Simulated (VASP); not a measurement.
# SiHg2: band edges, masses and strain, part 3 of 3

The runs below take SiHg2 at its given cell and follow the band edges through several levels. The cell is generated by rule, not measured, and may not be a known phase.

VASP 6.6.1, plane waves and PAW; the level of theory is named at each step.

Still holding for the runs below: The k-mesh is coarse for a metal.

So far. Step 3 (Bands on a dense mesh): At 39.1 GPa the cell is away from the equilibrium volume of this level: left free, it would expand. Step 5 (Orbitals for bands with HSE06): The run ends at a pressure of 47.20 GPa.

The structure was built from a prototype and need not be the compound's stable phase.

### 6. Bands with HSE06

This step: HSE06; plane waves and PAW (Si, Hg); invented cell (VASP 6.6.1).

A quarter of screened exact exchange corrects much of the semilocal gap error; its cost forces a coarser mesh.

INCAR

```
SYSTEM = SiHg2
PREC = Accurate
ENCUT = 400
EDIFF = 1E-06
NELM = 100
ISMEAR = 0
SIGMA = 0.02
LREAL = .FALSE.
ALGO = Normal
LHFCALC = .TRUE.
AEXX = 0.25
GGA = PE
HFSCREEN = 0.2
LASPH = .TRUE.
NBANDS = 20
PRECFOCK = Fast
LORBIT = 11
LWAVE = .FALSE.
LCHARG = .FALSE.
KPAR = 4
ISIF = 2
```

POSCAR

```
SiHg2
1.0
    0.0000000000      2.9257800000      2.9257800000
    2.9257800000      0.0000000000      2.9257800000
    2.9257800000      2.9257800000      0.0000000000
Si Hg
1 2
Direct
    0.0000000000      0.0000000000      0.0000000000
    0.2500000000      0.2500000000      0.2500000000
    0.7500000000      0.7500000000      0.7500000000
```

KPOINTS

```
Automatic mesh
0
Gamma
4 4 4
0 0 0
```

KPOINTS_OPT

```
Line mode
8
Line-mode
Reciprocal
  0.00000000   0.00000000   0.00000000 GAMMA
  0.50000000   0.00000000   0.50000000 X

  0.50000000   0.00000000   0.50000000 X
  0.50000000   0.25000000   0.75000000 W

  0.50000000   0.25000000   0.75000000 W
  0.37500000   0.37500000   0.75000000 K

  0.37500000   0.37500000   0.75000000 K
  0.00000000   0.00000000   0.00000000 GAMMA

  0.00000000   0.00000000   0.00000000 GAMMA
  0.50000000   0.50000000   0.50000000 L

  0.50000000   0.50000000   0.50000000 L
  0.62500000   0.25000000   0.62500000 U

  0.62500000   0.25000000   0.62500000 U
  0.50000000   0.25000000   0.75000000 W

  0.50000000   0.25000000   0.75000000 W
  0.50000000   0.50000000   0.50000000 L

  0.50000000   0.50000000   0.50000000 L
  0.37500000   0.37500000   0.75000000 K

  0.62500000   0.25000000   0.62500000 U
  0.50000000   0.00000000   0.50000000 X
```

Potentials, in the order of the species: Si and Hg (PBE family, release 64).

The WAVECAR or CHGCAR of an earlier step is read.

Run with:

```console
mpirun -np 4 vasp_std
```

What it wrote:

```text
[banner, memory and clock lines left out]
running    4 mpi-ranks, on    1 nodes
 distrk:  each k-point on    1 cores,    4 groups
 distr:  one band on    1 cores,    1 groups

 POSCAR found type information on POSCAR SiHg
 POSCAR found :  2 types and       3 ions
 LDA part: xc-table for (Slater+PW92), standard interpolation
 found WAVECAR, reading the header
 POSCAR, INCAR and KPOINTS ok, starting setup
 FFT: planning ... GRIDC
 FFT: planning ... GRID_SOFT
 FFT: planning ... GRID
 reading WAVECAR
 the WAVECAR file was read successfully
 initial charge from wavefunction
 entering main loop
       N       E                     dE             d eps       ncg     rms          rms(c)
DAV:   1    -0.340520363969E+01   -0.34052E+01   -0.62494E-01   324   0.835E+00    0.325E+00
DAV:   2    -0.340767510649E+01   -0.24715E-02   -0.11480E-01   336   0.337E+00    0.211E+00
DAV:   3    -0.340907444788E+01   -0.13993E-02   -0.13894E-02   352   0.120E+00    0.132E+00
DAV:   4    -0.340927357731E+01   -0.19913E-03   -0.12283E-03   328   0.252E-01    0.792E-01
DAV:   5    -0.340921378401E+01    0.59793E-04   -0.39610E-05   344   0.607E-02    0.465E-01
DAV:   6    -0.340919711772E+01    0.16666E-04   -0.14949E-05   352   0.321E-02    0.274E-01
DAV:   7    -0.340920136897E+01   -0.42513E-05   -0.38042E-06   336   0.136E-02    0.163E-01
DAV:   8    -0.340923662768E+01   -0.35259E-04   -0.21803E-06   248   0.824E-03    0.969E-02
DAV:   9    -0.340939055004E+01   -0.15392E-03   -0.98251E-06   256   0.120E-02    0.668E-02
DAV:  10    -0.341018026195E+01   -0.78971E-03   -0.67836E-05   364   0.336E-02    0.106E-01
DAV:  11    -0.341278707477E+01   -0.26068E-02   -0.38975E-04   356   0.919E-02    0.120E-01
DAV:  12    -0.341336950069E+01   -0.58243E-03   -0.36784E-04   332   0.889E-02    0.762E-02
DAV:  13    -0.341287255684E+01    0.49694E-03   -0.14606E-04   348   0.614E-02    0.460E-02
DAV:  14    -0.341254703742E+01    0.32552E-03   -0.65876E-05   388   0.376E-02    0.278E-02
DAV:  15    -0.341235207525E+01    0.19496E-03   -0.27207E-05   360   0.210E-02    0.170E-02
DAV:  16    -0.341223702118E+01    0.11505E-03   -0.14224E-05   360   0.129E-02    0.104E-02
DAV:  17    -0.341217005722E+01    0.66964E-04   -0.77917E-06   248   0.768E-03    0.653E-03
DAV:  18    -0.341213121944E+01    0.38838E-04   -0.50448E-06   204   0.537E-03    0.413E-03
DAV:  19    -0.341210943998E+01    0.21779E-04   -0.32963E-06   196   0.350E-03    0.265E-03
DAV:  20    -0.341209760330E+01    0.11837E-04   -0.22865E-06   184   0.241E-03    0.174E-03
DAV:  21    -0.341209143453E+01    0.61688E-05   -0.16411E-06   184   0.180E-03    0.116E-03
DAV:  22    -0.341208841629E+01    0.30182E-05   -0.12051E-06   188   0.140E-03    0.782E-04
DAV:  23    -0.341208711091E+01    0.13054E-05   -0.89970E-07   184   0.113E-03    0.532E-04
DAV:  24    -0.341208668588E+01    0.42503E-06   -0.68017E-07   184   0.935E-04
   1 F= -.34120867E+01 E0= -.34115249E+01  d E =-.112352E-02
 Start KPOINTS_OPT (optional k-point list driver)
k-point batch [1-8\80]
       N       E                     dE             ncg
DAV:   1     0.137768173796E+04   -0.19274E+04      320
DAV:   2    -0.267848788572E+03   -0.16455E+04      320
DAV:   3    -0.337276603826E+03   -0.69428E+02      364
DAV:   4    -0.338679928297E+03   -0.14033E+01      356
DAV:   5    -0.338689128497E+03   -0.92002E-02      352
DAV:   6    -0.338689247737E+03   -0.11924E-03      352
DAV:   7    -0.338689249352E+03   -0.16152E-05      252
DAV:   8    -0.338689249380E+03   -0.27966E-07      220
[...]
k-point batch [73-80\80]
       N       E                     dE             ncg
DAV:   1     0.132509763161E+04   -0.55981E+04      320
DAV:   2    -0.389906267728E+03   -0.17150E+04      340
DAV:   3    -0.452452308898E+03   -0.62546E+02      360
DAV:   4    -0.453117325766E+03   -0.66502E+00      360
DAV:   5    -0.453120509476E+03   -0.31837E-02      356
DAV:   6    -0.453120529421E+03   -0.19945E-04      352
DAV:   7    -0.453120529562E+03   -0.14087E-06      264
```

Elapsed: 16 min, on 4 MPI ranks of Intel Xeon Platinum 8259CL at 2.50GHz (Skylake/Cascade Lake), shared host; peak memory 1.1 GiB; 63 min of CPU time.

OUTCAR, selected parts (step 6):

```text
   k-points           NKPTS =      8   k-points in BZ     NKDIM =     64   number of bands    NBANDS=     20

   NELECT =      28.0000    total number of electrons

  exchange ACFDT corr.  =         0.00000000  see jH, gK, PRB 81, 115126

 E-fermi :   7.6446

 k-point     1 :       0.0000    0.0000    0.0000
  band No.  band energies     occupation
    ...
      7      -1.8599      2.00000
      8      -1.8589      2.00000
      9      -1.8505      2.00000
     10      -0.8956      2.00000
     11      -0.8945      2.00000
     12       8.5463      0.00000
     13       8.6904      0.00000
     14       8.7194      0.00000
     15       8.7407      0.00000
     16       9.2874      0.00000
    ...

  Total       13.4250760     13.4250760     13.4250760     -0.0000000      0.0000000      0.0000000
  in kB      429.4101832    429.4101832    429.4101832     -0.0000000      0.0000000      0.0000000
  external PRESSURE =     429.4101832 kB  Pullay stress =       0.0000000 kB

 POSITION                                       TOTAL-FORCE (eV/Angst)
 -----------------------------------------------------------------------------------
      0.00000      0.00000      0.00000        -0.000000      0.000000     -0.000000
      1.46289      1.46289      1.46289        -0.000000     -0.000000     -0.000000
      4.38867      4.38867      4.38867         0.000000      0.000000      0.000000
 -----------------------------------------------------------------------------------
    total drift:                                0.000002      0.000004      0.000004

  FREE ENERGIE OF THE ION-ELECTRON SYSTEM (eV)
  ---------------------------------------------------
  free  energy   TOTEN  =        -3.4120866859 eV

  energy  without entropy=       -3.4109631620  energy(sigma->0) =       -3.41152492

[... 7 parts as in an earlier step ...]

[... 9 further parts left out ...]
```

The k-mesh is coarse for exact exchange; levels may shift by about 0.1 eV on a finer one.

Numbers from this step:

```yaml
scf_cycles: 24
free_energy_toten: -3.412 eV
energy_at_zero_smearing: -3.412 eV
fermi_energy: 7.645 eV
pressure: 42.94 GPa
```

The electronic bands at the labelled points (eV, zero at the Fermi level; # counts the bands kept):

| point | #2 | #3 | #4 | #5 | #6 | #7 | #8 | #9 |
| --- | --- | --- | --- | --- | --- | --- | --- | --- |
| Γ | -8.54 | 0.90 | 1.05 | 1.07 | 1.10 | 1.64 | 1.69 | 1.72 |
| 0.43 of the way | -8.57 | -2.04 | -2.02 | -1.92 | -1.10 | 2.76 | 4.81 | 4.82 |
| X | -8.61 | -6.74 | -4.73 | -4.72 | -2.00 | 2.09 | 8.33 | 9.15 |
| 0.57 of the way | -8.18 | -6.64 | -5.87 | -5.43 | 0.49 | 3.22 | 6.20 | 6.98 |
| W | -7.57 | -6.41 | -6.41 | -6.03 | 3.33 | 3.35 | 4.94 | 5.09 |
| 0.57 of the way | -7.91 | -7.15 | -6.54 | -4.35 | 0.98 | 4.38 | 5.33 | 6.44 |
| K | -8.09 | -7.41 | -6.56 | -3.43 | -0.08 | 4.29 | 6.27 | 7.27 |
| 0.57 of the way | -9.09 | -3.86 | -3.12 | 0.46 | 1.32 | 3.01 | 3.22 | 4.18 |
| Γ | -8.54 | 0.90 | 1.05 | 1.07 | 1.10 | 1.64 | 1.69 | 1.72 |
| 0.43 of the way | -9.09 | -4.03 | 0.13 | 0.19 | 0.30 | 2.92 | 2.92 | 4.10 |
| L | -9.73 | -9.28 | -0.41 | -0.35 | -0.21 | 3.16 | 3.16 | 5.31 |
| 0.43 of the way | -9.19 | -8.88 | -3.16 | -1.55 | 0.85 | 3.35 | 4.60 | 7.13 |
| U | -8.09 | -7.41 | -6.56 | -3.43 | -0.08 | 4.29 | 6.27 | 7.27 |
| 0.43 of the way | -7.91 | -7.14 | -6.54 | -4.35 | 0.98 | 4.38 | 5.33 | 6.44 |
| W | -7.57 | -6.41 | -6.41 | -6.03 | 3.33 | 3.35 | 4.94 | 5.09 |
| 0.43 of the way | -8.54 | -8.38 | -4.45 | -3.30 | 2.11 | 2.81 | 6.24 | 6.30 |
| L | -9.73 | -9.28 | -0.41 | -0.35 | -0.21 | 3.16 | 3.16 | 5.31 |
| 0.57 of the way | -8.96 | -8.52 | -4.18 | -2.11 | 0.61 | 4.08 | 5.37 | 6.40 |
| K | -8.09 | -7.41 | -6.56 | -3.43 | -0.08 | 4.29 | 6.27 | 7.27 |
| jump to U | -8.09 | -7.41 | -6.56 | -3.43 | -0.08 | 4.29 | 6.27 | 7.27 |
| 0.57 of the way | -8.70 | -6.71 | -5.68 | -4.43 | -1.22 | 2.47 | 7.98 | 8.01 |
| X | -8.61 | -6.74 | -4.73 | -4.72 | -2.00 | 2.09 | 8.33 | 9.15 |

Of the projections kept (Si, Hg), the largest for each band there; the rest of the weight can lie on other orbitals:

| point | #2 | #3 | #4 | #5 | #6 | #7 | #8 | #9 |
| --- | --- | --- | --- | --- | --- | --- | --- | --- |
| Γ | Hg 1.00 | Si 0.74 | Hg 1.00 | Hg 1.00 | Hg 1.00 | Si 0.54 | Si 0.54 | Si 0.54 |
| X | Hg 1.00 | Hg 0.93 | Hg 0.67 | Hg 0.67 | Hg 1.00 | Hg 0.67 | - | Si 0.70 |
| W | Hg 0.77 | Hg 0.91 | Hg 0.91 | Hg 0.68 | Hg 0.81 | Hg 0.81 | Hg 0.66 | Hg 0.57 |
| K | Hg 0.84 | Hg 0.75 | Hg 0.93 | Hg 0.69 | Hg 0.89 | Hg 0.67 | Hg 0.62 | Hg 0.63 |
| Γ | Hg 1.00 | Si 0.74 | Hg 1.00 | Hg 1.00 | Hg 1.00 | Si 0.54 | Si 0.54 | Si 0.54 |
| L | Hg 0.90 | Hg 0.96 | Hg 0.60 | Hg 0.60 | Hg 0.65 | Hg 1.00 | Hg 1.00 | Hg 1.00 |

The electronic bands as a text plot (rows in eV, shown from -8.0 to 1.7 only):

```
    1.5 |*             *      * ***                  *
    1.1 |*                  ** ****             *     *
    0.7 |*                 *      ***      **          *  **
    0.3 | *         *   * *   *     **    *  **          *  **
   -0.1 |                *      **    ****     *        *     *
   -0.5 |  *       *        **  ** *    ***            ***
   -0.9 |  **                              *
   -1.3 |                  *              *           ** *     *
   -1.7 |    ***  *            *            *             *     *
   -2.1 |   *   **             *    *      *         *     *
   -2.5 |                 *                  *        *     *
   -2.9 |    **               *               *              *
   -3.3 |    **          *                  *  *     *    *
   -3.7 |      *        *     *                               *
   -4.2 |                            *          *   *      *
   -4.6 |       **          **                                 **
   -5.0 |      *  **   *    **                                  *
   -5.4 |          **                        *   * **       *
   -5.8 |           ***    *          *                        *
   -6.2 |       *    *    *                   *   **         *
   -6.6 |        **********                    ****           ***
   -7.0 |              *                        *  *          *
   -7.4 |               **             *       *  *
   -7.8 |            ****                     * ** **        *
         Γ       X    W  K        Γ      L     U  W     L   K|U X
```

### 7. What came out

```
gap, PBEsol                            : none
gap with spin-orbit coupling           : none
gap, HSE06 without spin-orbit coupling : none
```

What this shows: At this level the bands overlap or touch. Masses were not obtained, since there is no gap at this level. The strain response was not obtained, since there is no gap at this level.

[Lines on the potential files, build, host, timing and source positions are cut from VASP's logs without a mark.]

[Logs are printed without paths, hosts, clocks, repeated set-up lines and the standing remarks that a program may print on its own settings, such as how far it seeks lower states.]

[Hosts, paths, dates, database ids (printed as entryN), source tags and the programs' standing remarks are cut or masked in the printed files.]

[In band tables of VASP the shares of atoms and orbitals are scaled to a sum of 1 inside the atoms' spheres.]
